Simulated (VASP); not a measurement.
Input:

```yaml
crystal:
  lattice:
    - [0.00000, 2.70168, 2.70168]
    - [2.70168, 0.00000, 2.70168]
    - [2.70168, 2.70168, 0.00000]
  atoms:
    - { symbol: Cd, position: [0.00000, 0.00000, 0.00000] }
    - { symbol: F, position: [0.25000, 0.25000, 0.25000] }
    - { symbol: F, position: [0.75000, 0.75000, 0.75000] }
```

All values below come from r2SCAN meta-GGA with spin-orbit coupling, VASP's PBE PAW potentials (set 64) (plane waves; VASP 6.6.1). Numerical set-up: 520 eV cut-off, 6×6×6 Γ-centred mesh, Gaussian smearing of 0.050 eV, potentials Cd F.

### Question
The job: CdF2 (fluorite), 3 atoms, r2SCAN+SOC, static run followed by bands along six high-symmetry lines of 8 k-points each, 520 eV, 6×6×6 Γ-centred mesh. Roughly how much core time does it take on a busy server core?

### Answer
About 5 core-minutes (one run on a shared machine, a rough figure). The self-consistent part had 16 irreducible k-points, 34 bands, up to 2146 plane-wave coefficients per band (both spinor components together) and 18 electronic steps. The time includes the band lines.

The compound is CdF2 in the fluorite structure. It was relaxed first.
